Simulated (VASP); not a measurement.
Method: PBEsol GGA, VASP's PBE PAW potentials (set 64) (plane waves; VASP).

VASP ran on this input.

### INCAR
```
ALGO  =  Normal
EDIFF  =  1E-7
ENCUT  =  600
GGA  =  PS
ISIF  =  2
ISMEAR  =  0
LASPH  =  .TRUE.
LCHARG  =  .FALSE.
LREAL  =  .FALSE.
LWAVE  =  .FALSE.
NELM  =  100
PREC  =  Accurate
SIGMA  =  0.05
SYSTEM  =  SiC
```

POSCAR:
```
SiC
1
    0.0000000000     2.1800000000     2.1800000000
    2.1800000000     0.0000000000     2.1800000000
    2.1800000000     2.1800000000     0.0000000000
Si C
1 1
Direct
 -0.0229357798  -0.0229357798   0.0229357798
  0.2500000000   0.2500000000   0.2500000000
```

### KPOINTS
```
Automatic mesh
0
Gamma
10 10 10
0 0 0
```

POTCAR, in this order: Si C (PBE.64 set). Program: vasp_std.

Q: What will the output report for the number of irreducible k-points (NKPTS), number of bands (NBANDS), largest plane-wave count, number of space-group operations, FFT grid (NGX, NGY, NGZ)?

A: 
- number of irreducible k-points (NKPTS): 171
- number of bands (NBANDS): 8
- largest plane-wave count: 701
- number of space-group operations: 4
- FFT grid (NGX, NGY, NGZ): 28 × 28 × 28

The compound is SiC in the zinc blende structure. This cell was strained or had an atom moved on purpose.
